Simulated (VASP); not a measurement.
Computed with PBE GGA, VASP's PBE PAW potentials (set 64) (plane waves; VASP).

VASP ran on this input.

File KPOINTS:
```
Automatic mesh
0
Gamma
1 1 1
0 0 0
```

INCAR:
```
# general
SYSTEM  = Zn36HO36
PREC    = Normal
ENCUT   = 400
LREAL   = Auto
LASPH   = T   # aspherical one-centre terms
ISYM    = 0
NELECT  = 651.0

# electronic loop
EDIFF   = 1E-5
NELM    = 100   # most electronic steps
NELMIN  = 4
ALGO    = Fast
LMAXMIX = 4

# smearing
ISMEAR  = 0
SIGMA   = 0.05   # width (eV)

# functional
GGA     = PE   # PBE

# spin
ISPIN   = 2   # spin-polarised
MAGMOM  = 73*0.0137
NUPDOWN = 1

# ions
IBRION  = 2   # conjugate gradients
NSW     = 60
ISIF    = 2   # forces and stress, cell fixed
EDIFFG  = -0.03   # ionic stop

# output
LWAVE   = T
LCHARG  = F
LORBIT  = 10
```

POSCAR:
```
Zn36HO36
1
    4.9323206951    -8.5430314022     0.0000000000
    4.9323206951     8.5430314022     0.0000000000
    0.0000000000     0.0000000000    10.5847754187
Zn O H
36 36 1
Direct
  0.2222220000   0.1111110000   0.2500000000
  0.1111110000   0.2222220000   0.0000000000
  0.2245980000   0.1119410000   0.7530460000
  0.1174000000   0.2245230000   0.5031870000
  0.2222220000   0.4444440000   0.2500000000
  0.1111110000   0.5555560000   0.0000000000
  0.2240760000   0.4522000000   0.7536440000
  0.1111110000   0.5555560000   0.5000000000
  0.2222220000   0.7777780000   0.2500000000
  0.1111110000   0.8888890000   0.0000000000
  0.2222220000   0.7777780000   0.7500000000
  0.1111110000   0.8888890000   0.5000000000
  0.5555560000   0.1111110000   0.2500000000
  0.4444440000   0.2222220000   0.0000000000
  0.5555560000   0.1111110000   0.7500000000
  0.4422210000   0.2200640000   0.4968840000
  0.5555560000   0.4444440000   0.2500000000
  0.4444440000   0.5555560000   0.0000000000
  0.5507560000   0.4391110000   0.7534520000
  0.4490540000   0.5551030000   0.4980440000
  0.5555560000   0.7777780000   0.2500000000
  0.4444440000   0.8888890000   0.0000000000
  0.5555560000   0.7777780000   0.7500000000
  0.4444440000   0.8888890000   0.5000000000
  0.8888890000   0.1111110000   0.2500000000
  0.7777780000   0.2222220000   0.0000000000
  0.8888890000   0.1111110000   0.7500000000
  0.7777780000   0.2222220000   0.5000000000
  0.8888890000   0.4444440000   0.2500000000
  0.7777780000   0.5555560000   0.0000000000
  0.8888890000   0.4444440000   0.7500000000
  0.7777780000   0.5555560000   0.5000000000
  0.8888890000   0.7777780000   0.2500000000
  0.7777780000   0.8888890000   0.0000000000
  0.8888890000   0.7777780000   0.7500000000
  0.7777780000   0.8888890000   0.5000000000
  0.2238800000   0.1169420000   0.4369650000
  0.1111110000   0.2222220000   0.1910000000
  0.2222220000   0.1111110000   0.9410000000
  0.1100960000   0.2245210000   0.6909450000
  0.2175770000   0.4446520000   0.4372800000
  0.1111110000   0.5555560000   0.1910000000
  0.2222220000   0.4444440000   0.9410000000
  0.1111110000   0.5555560000   0.6910000000
  0.2222220000   0.7777780000   0.4410000000
  0.1111110000   0.8888890000   0.1910000000
  0.2222220000   0.7777780000   0.9410000000
  0.1111110000   0.8888890000   0.6910000000
  0.5555560000   0.1111110000   0.4410000000
  0.4444440000   0.2222220000   0.1910000000
  0.5555560000   0.1111110000   0.9410000000
  0.4463000000   0.2260370000   0.6916200000
  0.5563940000   0.4406230000   0.4456240000
  0.4444440000   0.5555560000   0.1910000000
  0.5555560000   0.4444440000   0.9410000000
  0.4491040000   0.5597540000   0.6866130000
  0.5555560000   0.7777780000   0.4410000000
  0.4444440000   0.8888890000   0.1910000000
  0.5555560000   0.7777780000   0.9410000000
  0.4444440000   0.8888890000   0.6910000000
  0.8888890000   0.1111110000   0.4410000000
  0.7777780000   0.2222220000   0.1910000000
  0.8888890000   0.1111110000   0.9410000000
  0.7777780000   0.2222220000   0.6910000000
  0.8888890000   0.4444440000   0.4410000000
  0.7777780000   0.5555560000   0.1910000000
  0.8888890000   0.4444440000   0.9410000000
  0.7777780000   0.5555560000   0.6910000000
  0.8888890000   0.7777780000   0.4410000000
  0.7777780000   0.8888890000   0.1910000000
  0.8888890000   0.7777780000   0.9410000000
  0.7777780000   0.8888890000   0.6910000000
  0.3297710000   0.3320780000   0.6021360000
```

POTCAR, in this order: Zn O H (PBE.64 set). Program: vasp_gam.

The resulting files:

OSZICAR:
```
...
DAV:   1    -0.317788760480E+03   -0.13439E-01   -0.17106E+01  1592   0.774E+00    0.653E-01
RMM:   2    -0.317815179949E+03   -0.26419E-01   -0.27285E-01  1568   0.107E+00    0.373E-01
RMM:   3    -0.317817789067E+03   -0.26091E-02   -0.34420E-02  1568   0.390E-01    0.205E-01
RMM:   4    -0.317817639084E+03    0.14998E-03   -0.46404E-03  1578   0.140E-01    0.146E-01
RMM:   5    -0.317817717126E+03   -0.78042E-04   -0.10515E-03  1568   0.690E-02    0.505E-02
RMM:   6    -0.317817758578E+03   -0.41452E-04   -0.30486E-04  1560   0.312E-02    0.237E-02
RMM:   7    -0.317817761143E+03   -0.25646E-05   -0.64954E-05  1140   0.135E-02
   6 F= -.31781776E+03 E0= -.31781776E+03  d E =-.424404E-01  mag=     1.0000
       N       E                     dE             d eps       ncg     rms          rms(c)
DAV:   1    -0.317779111995E+03    0.38647E-01   -0.38566E+01  1592   0.116E+01    0.973E-01
RMM:   2    -0.317837981229E+03   -0.58869E-01   -0.61248E-01  1568   0.160E+00    0.562E-01
RMM:   3    -0.317843309268E+03   -0.53280E-02   -0.78084E-02  1569   0.590E-01    0.309E-01
RMM:   4    -0.317842938590E+03    0.37068E-03   -0.98894E-03  1575   0.216E-01    0.218E-01
RMM:   5    -0.317843026551E+03   -0.87961E-04   -0.24330E-03  1569   0.106E-01    0.734E-02
RMM:   6    -0.317843107608E+03   -0.81057E-04   -0.66517E-04  1576   0.471E-02    0.360E-02
RMM:   7    -0.317843113187E+03   -0.55795E-05   -0.15151E-04  1386   0.211E-02    0.201E-02
RMM:   8    -0.317843110907E+03    0.22802E-05   -0.27351E-05  1032   0.101E-02
   7 F= -.31784311E+03 E0= -.31784311E+03  d E =-.677901E-01  mag=     1.0000
       N       E                     dE             d eps       ncg     rms          rms(c)
DAV:   1    -0.317833895090E+03    0.92181E-02   -0.14824E+01  1600   0.722E+00    0.740E-01
RMM:   2    -0.317865802607E+03   -0.31908E-01   -0.33692E-01  1568   0.118E+00    0.440E-01
RMM:   3    -0.317868802761E+03   -0.30002E-02   -0.42172E-02  1568   0.435E-01    0.228E-01
RMM:   4    -0.317868488328E+03    0.31443E-03   -0.52073E-03  1579   0.151E-01    0.167E-01
RMM:   5    -0.317868561829E+03   -0.73500E-04   -0.12269E-03  1568   0.755E-02    0.592E-02
RMM:   6    -0.317868606806E+03   -0.44977E-04   -0.36579E-04  1570   0.338E-02    0.300E-02
RMM:   7    -0.317868606873E+03   -0.67230E-07   -0.75174E-05  1163   0.138E-02
   8 F= -.31786861E+03 E0= -.31786861E+03  d E =-.254960E-01  mag=     1.0000
       N       E                     dE             d eps       ncg     rms          rms(c)
DAV:   1    -0.317863574897E+03    0.50319E-02   -0.35738E+00  1720   0.355E+00    0.362E-01
RMM:   2    -0.317871305589E+03   -0.77307E-02   -0.81899E-02  1568   0.580E-01    0.218E-01
RMM:   3    -0.317872019900E+03   -0.71431E-03   -0.10279E-02  1568   0.215E-01    0.113E-01
RMM:   4    -0.317871940538E+03    0.79362E-04   -0.12438E-03  1583   0.736E-02    0.837E-02
RMM:   5    -0.317871962168E+03   -0.21630E-04   -0.31181E-04  1558   0.365E-02    0.308E-02
RMM:   6    -0.317871972467E+03   -0.10299E-04   -0.87380E-05  1379   0.163E-02    0.156E-02
RMM:   7    -0.317871972235E+03    0.23140E-06   -0.17030E-05   989   0.667E-03
   9 F= -.31787197E+03 E0= -.31787197E+03  d E =-.288613E-01  mag=     1.0000
       N       E                     dE             d eps       ncg     rms          rms(c)
DAV:   1    -0.317866514933E+03    0.54575E-02   -0.11560E+01  1616   0.639E+00    0.603E-01
RMM:   2    -0.317887509397E+03   -0.20994E-01   -0.22663E-01  1568   0.971E-01    0.366E-01
RMM:   3    -0.317889439593E+03   -0.19302E-02   -0.27987E-02  1568   0.360E-01    0.194E-01
RMM:   4    -0.317889209114E+03    0.23048E-03   -0.34036E-03  1576   0.127E-01    0.139E-01
RMM:   5    -0.317889251837E+03   -0.42723E-04   -0.88761E-04  1568   0.664E-02    0.443E-02
RMM:   6    -0.317889286048E+03   -0.34211E-04   -0.24785E-04  1540   0.291E-02    0.246E-02
RMM:   7    -0.317889285458E+03    0.58963E-06   -0.54586E-05  1126   0.128E-02
  10 F= -.31788929E+03 E0= -.31788929E+03  d E =-.173132E-01  mag=     1.0000
       N       E                     dE             d eps       ncg     rms          rms(c)
DAV:   1    -0.317885771148E+03    0.35149E-02   -0.28809E+00  1664   0.319E+00    0.300E-01
RMM:   2    -0.317891060723E+03   -0.52896E-02   -0.56944E-02  1568   0.486E-01    0.184E-01
RMM:   3    -0.317891554344E+03   -0.49362E-03   -0.70237E-03  1568   0.180E-01    0.985E-02
RMM:   4    -0.317891491799E+03    0.62544E-04   -0.85658E-04  1578   0.625E-02    0.705E-02
RMM:   5    -0.317891507288E+03   -0.15488E-04   -0.22250E-04  1553   0.328E-02    0.229E-02
RMM:   6    -0.317891516839E+03   -0.95515E-05   -0.63899E-05  1265   0.144E-02
  11 F= -.31789152E+03 E0= -.31789152E+03  d E =-.195446E-01  mag=     1.0000
       N       E                     dE             d eps       ncg     rms          rms(c)
DAV:   1    -0.317883474417E+03    0.80329E-02   -0.10341E+01  1616   0.607E+00    0.508E-01
RMM:   2    -0.317898681109E+03   -0.15207E-01   -0.16562E-01  1568   0.850E-01    0.318E-01
RMM:   3    -0.317899972732E+03   -0.12916E-02   -0.20884E-02  1568   0.311E-01    0.171E-01
RMM:   4    -0.317899804685E+03    0.16805E-03   -0.24904E-03  1572   0.111E-01    0.122E-01
RMM:   5    -0.317899832838E+03   -0.28154E-04   -0.63852E-04  1568   0.565E-02    0.420E-02
RMM:   6    -0.317899855017E+03   -0.22179E-04   -0.19137E-04  1512   0.250E-02    0.224E-02
RMM:   7    -0.317899854213E+03    0.80382E-06   -0.40657E-05  1085   0.112E-02
  12 F= -.31789985E+03 E0= -.31789985E+03  d E =-.833737E-02  mag=     1.0000
       N       E                     dE             d eps       ncg     rms          rms(c)
DAV:   1    -0.317899824116E+03    0.30901E-04   -0.29702E-02  1784   0.326E-01    0.273E-02
RMM:   2    -0.317899873876E+03   -0.49760E-04   -0.53112E-04  1568   0.477E-02    0.185E-02
RMM:   3    -0.317899878465E+03   -0.45891E-05   -0.66113E-05  1314   0.175E-02    0.108E-02
RMM:   4    -0.317899877870E+03    0.59513E-06   -0.84764E-06   924   0.668E-03
  13 F= -.31789988E+03 E0= -.31789988E+03  d E =-.836103E-02  mag=     1.0000
       N       E                     dE             d eps       ncg     rms          rms(c)
DAV:   1    -0.317897255243E+03    0.26232E-02   -0.31587E+00  1600   0.338E+00    0.280E-01
RMM:   2    -0.317902376735E+03   -0.51215E-02   -0.55053E-02  1568   0.481E-01    0.172E-01
RMM:   3    -0.317902747662E+03   -0.37093E-03   -0.68817E-03  1568   0.177E-01    0.920E-02
RMM:   4    -0.317902710535E+03    0.37127E-04   -0.74318E-04  1573   0.609E-02    0.668E-02
RMM:   5    -0.317902707011E+03    0.35236E-05   -0.19013E-04  1521   0.302E-02    0.242E-02
RMM:   6    -0.317902713620E+03   -0.66085E-05   -0.55222E-05  1241   0.136E-02
  14 F= -.31790271E+03 E0= -.31790271E+03  d E =-.283575E-02  mag=     1.0000
       N       E                     dE             d eps       ncg     rms          rms(c)
DAV:   1    -0.317902251121E+03    0.45589E-03   -0.31891E-01  1680   0.107E+00    0.931E-02
RMM:   2    -0.317902783670E+03   -0.53255E-03   -0.57194E-03  1568   0.154E-01    0.571E-02
RMM:   3    -0.317902823554E+03   -0.39884E-04   -0.71687E-04  1568   0.570E-02    0.297E-02
RMM:   4    -0.317902821317E+03    0.22368E-05   -0.80713E-05  1420   0.198E-02
  15 F= -.31790282E+03 E0= -.31790282E+03  d E =-.294345E-02  mag=     1.0000
       N       E                     dE             d eps       ncg     rms          rms(c)
DAV:   1    -0.317899640757E+03    0.31828E-02   -0.31991E+00  1632   0.339E+00    0.253E-01
RMM:   2    -0.317904369778E+03   -0.47290E-02   -0.50700E-02  1568   0.456E-01    0.139E-01
RMM:   3    -0.317904676601E+03   -0.30682E-03   -0.61829E-03  1568   0.168E-01    0.808E-02
RMM:   4    -0.317904648074E+03    0.28527E-04   -0.67661E-04  1576   0.580E-02    0.571E-02
RMM:   5    -0.317904637830E+03    0.10243E-04   -0.17140E-04  1516   0.293E-02    0.194E-02
RMM:   6    -0.317904643916E+03   -0.60858E-05   -0.52354E-05  1219   0.131E-02
  16 F= -.31790464E+03 E0= -.31790464E+03  d E =-.182260E-02  mag=     1.0000
```

OUTCAR:
```
------------------------ aborting loop because EDIFF is reached ----------------------------------------
  FORCE on cell =-STRESS in cart. coord.  units (eV):
  Direction    XX          YY          ZZ          XY          YZ          ZX
  --------------------------------------------------------------------------------------
  Total       -1.0390043     -0.5802000     -1.7425014      0.0552359     -0.0061584     -0.0009962
  in kB       -1.8661775     -1.0421095     -3.1297436      0.0992104     -0.0110613     -0.0017893
  external PRESSURE =      -2.0126769 kB  Pullay stress =       0.0000000 kB
  volume of cell :      892.02
      direct lattice vectors                 reciprocal lattice vectors
     4.932320695 -8.543031402  0.000000000     0.101372159 -0.058527234  0.000000000
     4.932320695  8.543031402  0.000000000     0.101372159  0.058527234  0.000000000
     0.000000000  0.000000000 10.584775419     0.000000000  0.000000000  0.094475316
  FREE ENERGIE OF THE ION-ELECTRON SYSTEM (eV)
  ---------------------------------------------------
  free  energy   TOTEN  =      -317.9046439158 eV

  energy  without entropy=     -317.9046439158  energy(sigma->0) =     -317.90464392

 total charge

# of ion       s       p       d       tot
------------------------------------------
    1        0.459   0.465   9.894  10.818
    2        0.457   0.459   9.893  10.809
    3        0.455   0.457   9.891  10.802
    4        0.451   0.448   9.876  10.774
    5        0.459   0.465   9.894  10.818
    6        0.458   0.460   9.893  10.811
    7        0.454   0.456   9.891  10.801
    8        0.462   0.470   9.896  10.828
    9        0.457   0.459   9.893  10.810
   10        0.458   0.461   9.893  10.812
   11        0.457   0.458   9.893  10.808
   12        0.462   0.471   9.896  10.829
   13        0.456   0.454   9.891  10.801
   14        0.457   0.459   9.893  10.809
   15        0.461   0.468   9.895  10.825
   16        0.450   0.446   9.876  10.771
   17        0.459   0.465   9.894  10.818
   18        0.457   0.459   9.893  10.809
   19        0.454   0.456   9.891  10.802
   20        0.450   0.447   9.876  10.773
   21        0.456   0.454   9.891  10.801
   22        0.457   0.458   9.892  10.807
   23        0.461   0.468   9.895  10.824
   24        0.454   0.452   9.890  10.796
   25        0.456   0.454   9.891  10.800
   26        0.457   0.458   9.892  10.808
   27        0.461   0.468   9.895  10.825
   28        0.454   0.453   9.890  10.797
   29        0.457   0.459   9.893  10.809
   30        0.458   0.461   9.893  10.812
   31        0.457   0.458   9.892  10.807
   32        0.461   0.470   9.896  10.828
   33        0.457   0.459   9.893  10.809
   34        0.457   0.458   9.892  10.807
   35        0.457   0.459   9.893  10.808
   36        0.454   0.453   9.890  10.797
   37        1.585   3.453   0.000   5.039
   38        1.580   3.459   0.000   5.039
   39        1.580   3.459   0.000   5.039
   40        1.584   3.453   0.000   5.037
   41        1.586   3.453   0.000   5.039
   42        1.580   3.460   0.000   5.040
   43        1.580   3.459   0.000   5.039
   44        1.580   3.457   0.000   5.037
   45        1.580   3.461   0.000   5.041
   46        1.580   3.460   0.000   5.040
   47        1.580   3.458   0.000   5.038
   48        1.580   3.457   0.000   5.037
   49        1.579   3.451   0.000   5.030
   50        1.580   3.459   0.000   5.039
   51        1.580   3.460   0.000   5.040
   52        1.584   3.453   0.000   5.037
   53        1.585   3.453   0.000   5.039
   54        1.580   3.460   0.000   5.039
   55        1.580   3.459   0.000   5.039
   56        1.584   3.453   0.000   5.037
   57        1.579   3.451   0.000   5.030
   58        1.580   3.456   0.000   5.037
   59        1.580   3.460   0.000   5.040
   60        1.580   3.462   0.000   5.042
   61        1.579   3.451   0.000   5.031
   62        1.580   3.456   0.000   5.037
   63        1.580   3.460   0.000   5.040
   64        1.580   3.462   0.000   5.042
   65        1.580   3.461   0.000   5.041
   66        1.580   3.460   0.000   5.041
   67        1.580   3.458   0.000   5.038
   68        1.580   3.457   0.000   5.037
   69        1.580   3.462   0.000   5.042
   70        1.580   3.456   0.000   5.036
   71        1.580   3.458   0.000   5.038
   72        1.580   3.462   0.000   5.042
   73        0.501   0.010   0.000   0.511
--------------------------------------------------
tot         73.855 141.009 356.088 570.952

 magnetization (x)

# of ion       s       p       d       tot
------------------------------------------
    1        0.001   0.001   0.002   0.003
    2        0.003   0.000  -0.000   0.003
    3        0.002  -0.000  -0.000   0.001
    4       -0.005   0.003   0.023   0.021
    5        0.001   0.001   0.002   0.003
    6        0.004   0.000  -0.000   0.004
    7        0.002  -0.000  -0.000   0.001
    8       -0.000   0.002   0.001   0.002
...
```
(Selected blocks of OUTCAR.)

CONTCAR:
```
Zn36HO36
   1.00000000000000
     4.9323206950999996   -8.5430314022000005    0.0000000000000000
     4.9323206950999996    8.5430314022000005    0.0000000000000000
     0.0000000000000000    0.0000000000000000   10.5847754186999996
  Zn              O               H
    36    36     1
Direct
     0.2218560732034543    0.1101661951469888    0.2475755711997573
     0.1104526194531031    0.2220677813005562    0.9994813337775812
     0.2224252685816533    0.1117104525769822    0.7509864305227776
     0.1204957359607745    0.2270768444019264    0.5037440602935321
     0.2220497993636162    0.4453541677152266    0.2474876382112961
     0.1108116330208899    0.5563406012811646    0.9995605080218640
     0.2224179212461233    0.4441510416667888    0.7511096018038926
     0.1101163557596295    0.5568701310856372    0.5009103772034307
     0.2216835713727477    0.7775680992340981    0.2511433671301451
     0.1107381078628492    0.8882832582759129    0.9995855569824362
     0.2230495557953716    0.7782753178519971    0.7505273322556753
     0.1101356411478474    0.8868142033519520    0.5009155797983882
     0.5547708196653175    0.1120714094083177    0.2541731820628997
     0.4448183309778436    0.2219372789280631    0.9996507668954980
     0.5571750972126571    0.1098899808100498    0.7530225743472914
     0.4400496443960222    0.2267756510551251    0.5033155360720365
     0.5566407258979325    0.4451070786096488    0.2477238736711610
     0.4448930765910077    0.5564292899944075    0.9994872349109510
     0.5551678818111021    0.4443754071770892    0.7511242440792417
     0.4400173242688644    0.5469252914157223    0.5036077027052680
     0.5546920401254372    0.7759714267970250    0.2542320399148307
     0.4446167281255458    0.8891778176130508    0.0043073940513315
     0.5571705827350860    0.7811607566947466    0.7531162535957100
     0.4451062582156946    0.8894278593363438    0.5010322609821833
     0.8911726032784529    0.1124231482920716    0.2542127927602961
     0.7777475301030856    0.2222972616130655    0.0044282102724365
     0.8855170133615679    0.1095441687185798    0.7532528930900233
     0.7780587825211733    0.2221547364357225    0.5009725602382304
     0.8892397268919282    0.4452622603724444    0.2510629642006345
     0.7787220900187234    0.5561457273996928    0.9995979927128774
     0.8886081823170190    0.4438796987819618    0.7506295259757533
     0.7799315114691481    0.5568049258106617    0.5009362068515592
     0.8892501113685446    0.7774227686599503    0.2511823376441228
     0.7778725249803820    0.8891174718492700    0.0045988892108555
     0.8885722246887834    0.7784454246336922    0.7505333858192708
     0.7779886922025664    0.8895228008150735    0.5009021362229741
     0.2180829122374661    0.1027806639165401    0.4345210480430040
     0.1111779508214450    0.2223921626799046    0.1887822586555520
     0.2221102903139907    0.1108738565455642    0.9406589835889161
     0.1062868160370457    0.2198706646296057    0.6957873670110795
     0.2181926706040229    0.4487643986172249    0.4344457883162567
     0.1103515588610020    0.5565638414790767    0.1883915298910498
     0.2221865475887833    0.4448630039060791    0.9406496861332528
     0.1112512430545512    0.5557992050603889    0.6904719815765273
     0.2228500175113642    0.7781634683702250    0.4402892315451843
     0.1103620841171384    0.8873999555876622    0.1884222104244060
     0.2236279811584787    0.7787373365694473    0.9398590564299150
     0.1111426140929628    0.8890024232131742    0.6905029567193921
     0.5536772227516145    0.1137692121707073    0.4436983770408111
     0.4447406445377430    0.2221946490252586    0.1889237759044779
     0.5565178636608363    0.1104901598220410    0.9424631250423627
     0.4466637671572852    0.2201188223992020    0.6956777996001340
     0.5638094920731035    0.4488189951309626    0.4345910829188877
     0.4447881769808878    0.5560513049889587    0.1888021044336127
     0.5560600301659117    0.4447914849597732    0.9407375377749603
     0.4468777007334002    0.5603589032785120    0.6957098832995272
     0.5534534167057530    0.7733588522886140    0.4437975347156435
     0.4450419710634835    0.8892279013937396    0.1936966028782287
     0.5565430134003508    0.7797107546955371    0.9425428490383315
     0.4449136372328080    0.8893754045103521    0.6906288054859483
     0.8940924246469074    0.1138290113277634    0.4437430991080284
     0.7776753535483181    0.2218421696543975    0.1937717072746835
     0.8871330636069770    0.1103662773893307    0.9425809336810638
     0.7776758541537463    0.2221972570900180    0.6905221080366178
     0.8888279302673289    0.4444110388130117    0.4402568449092168
     0.7793251344156970    0.5564186193984182    0.1884684496226747
     0.8882736807744912    0.4432797487440815    0.9399538776750840
     0.7780068052782294    0.5559008130334473    0.6905959835787371
     0.8888399126942683    0.7781418123782606    0.4403497038045049
     0.7776964492496644    0.8893793004013555    0.1938973681659222
     0.8883398878147195    0.7785700814710868    0.9399366278218877
     0.7776553638749601    0.8892380363203536    0.6904740306429610
     0.3329457308213098    0.3335516736289125    0.5607073737230276
```

At this cut-off the stress carries a Pulay error, which pulls relaxed volumes low. The cell is charged, with a uniform compensating background. The supercell is sampled at Γ alone, which is coarse: total energies, pressure and levels can be off, energies of defects by several tenths of an eV.

The cell is a supercell with a defect, built from ZnO (wurtzite): H_i (interstitial hydrogen), charge -2. The largest site moment, 0.165 μB, is on hydrogen, with smaller ones on nearby O and Zn atoms, so the unpaired electron isn't simply a conduction electron beside a closed-shell H⁻. This run alone doesn't show that H_i has a stable, bound charge state of -2.
